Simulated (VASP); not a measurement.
OSZICAR of a VASP run on Ti3Al (space group P6_3/mmc):

File OSZICAR:
```
       N       E                     dE             d eps       ncg     rms          rms(c)
DAV:   1     0.848447565013E+03    0.84845E+03   -0.29354E+04  1404   0.147E+03
DAV:   2     0.653080335837E+02   -0.78314E+03   -0.76861E+03  1380   0.512E+02
DAV:   3    -0.485353475019E+02   -0.11384E+03   -0.11037E+03  2248   0.167E+02
DAV:   4    -0.631334546776E+02   -0.14598E+02   -0.14387E+02  2056   0.524E+01
DAV:   5    -0.640219372291E+02   -0.88848E+00   -0.88390E+00  2146   0.116E+01    0.234E+01
DAV:   6    -0.561990908465E+02    0.78228E+01   -0.42193E+01  1710   0.417E+01    0.539E+00
DAV:   7    -0.564122186031E+02   -0.21313E+00   -0.33250E+00  1928   0.746E+00    0.440E+00
DAV:   8    -0.564271490264E+02   -0.14930E-01   -0.36669E-01  1782   0.352E+00    0.161E+00
DAV:   9    -0.564312633574E+02   -0.41143E-02   -0.89501E-02  1888   0.187E+00    0.448E-01
DAV:  10    -0.564315683710E+02   -0.30501E-03   -0.16903E-02  1806   0.805E-01    0.122E-01
DAV:  11    -0.564316908580E+02   -0.12249E-03   -0.86510E-04  2048   0.174E-01    0.417E-02
DAV:  12    -0.564316665988E+02    0.24259E-04   -0.11817E-04  2054   0.514E-02    0.129E-02
DAV:  13    -0.564316624856E+02    0.41132E-05   -0.11847E-05  1800   0.229E-02    0.220E-03
DAV:  14    -0.564316631781E+02   -0.69246E-06   -0.10979E-06  1064   0.666E-03
   1 F= -.56431663E+02 E0= -.56329238E+02  d E =-.204851E+00
```

Task: Which electronic solver shows in the log?

Result: It is blocked Davidson (ALGO = Normal, or the opening steps of other solvers). The INCAR had ALGO = Normal.

Task: Can the final energy be trusted as converged?

Result: Only as far as self-consistency goes, which was reached. One log can't show whether the energy is converged with the cutoff (300 eV here) and the k-mesh (5×5×5). The run stopped with EDIFF = 1E-6, NELM = 100 (PBE GGA, plane waves, VASP's PBE PAW potentials (set 64)).

The structure comes from a computed database's Ti3Al entry; how it stands against other phases isn't given here. The cell was not relaxed at this level and is compressed: the run gives a pressure of about 9.5 GPa.
